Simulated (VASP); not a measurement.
VASP runs on Pt3Ti (L1_2) share one base input (PBE GGA, plane waves, VASP's PBE PAW potentials (set 64)) and change the settings named in each case.

### KPOINTS
```
Automatic mesh
0
Gamma
7 7 7
0 0 0
```

POSCAR:
```
Pt3Ti
1
    3.9200000000     0.0000000000     0.0000000000
    0.0000000000     3.9200000000     0.0000000000
    0.0000000000     0.0000000000     3.9200000000
Ti Pt
1 3
Direct
  0.0000000000   0.0000000000   0.0000000000
  0.0000000000   0.5000000000   0.5000000000
  0.5000000000   0.0000000000   0.5000000000
  0.5000000000   0.5000000000   0.0000000000
```

### INCAR
```
# general
SYSTEM =Pt3Ti
PREC   =Accurate
ENCUT  =550
LREAL  =F
LASPH  =T

# electronic loop
EDIFF  =1E-7
NELM   =100
ALGO   =Normal
LMAXMIX=6

# smearing
ISMEAR =1
SIGMA  =0.1

# functional
GGA    =PE

# ions
ISIF   =2

# output
LWAVE  =F
LCHARG =F
```

POTCAR, in this order: Ti_sv Pt (PBE.64 set). Program: vasp_std.

| change | E (eV/atom) | P (GPa) | −TS (eV) | electronic steps |
|---|---|---|---|---|
| base run | -7.3818 | 4.98 | -0.0005 | 17 |
| NBANDS = 22, NEDOS = 601 | -7.3816 | 4.94 | -0.0007 | 27 |
| NBANDS = 23, NEDOS = 601 | -7.3818 | 4.96 | -0.0005 | 16 |
| NBANDS = 25, NEDOS = 601 | -7.3818 | 4.98 | -0.0005 | 17 |
| NBANDS = 29, NEDOS = 601 | -7.3818 | 4.98 | -0.0005 | 17 |
| NBANDS = 37, NEDOS = 601 | -7.3818 | 4.97 | -0.0005 | 17 |
| NBANDS = 53, NEDOS = 601 | -7.3818 | 4.97 | -0.0005 | 17 |
| NBANDS = 85, NEDOS = 601 | -7.3818 | 4.97 | -0.0005 | 15 |
| NBANDS = 149, NEDOS = 601 | -7.3818 | 4.98 | -0.0005 | 16 |

The compound is Pt3Ti in the L1_2 structure. The cell was not relaxed at this level.
